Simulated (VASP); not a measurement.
A cell of NbC (rock salt) near equilibrium:

```
NbC
1.0
    0.00000     2.24131     2.24131
    2.24131     0.00000     2.24131
    2.24131     2.24131     0.00000
Nb C
1 1
Direct
  0.00000   0.00000   0.00000
  0.50000   0.50000   0.50000
```

These are PBE GGA, VASP's PBE PAW potentials (set 64) (plane waves; VASP) values and carry that method's errors.

| run | ΔE (meV/atom) | σxx | σyy | σzz | largest shear component, with its sign (GPa) |
|---|---|---|---|---|---|
| as it is | 0.0 | -0.09 | -0.09 | -0.09 | 0.00 |
| after one change | 22.9 | 14.91 | 14.91 | 14.91 | 0.00 |
Stress is in GPa, positive when the cell is compressed.

Q: Name the change that produced these shifts.
(A) isotropic strain of -1.5 %
(B) biaxial strain of +1.0 % in the xy plane
(C) biaxial strain of -3.0 % in the xy plane
(D) biaxial strain of +2.0 % in the xy plane

A: A, isotropic strain of -1.5 %

The compound is NbC in the rock salt structure. The electron count is odd and the run is not spin-polarised, which forces a metal.
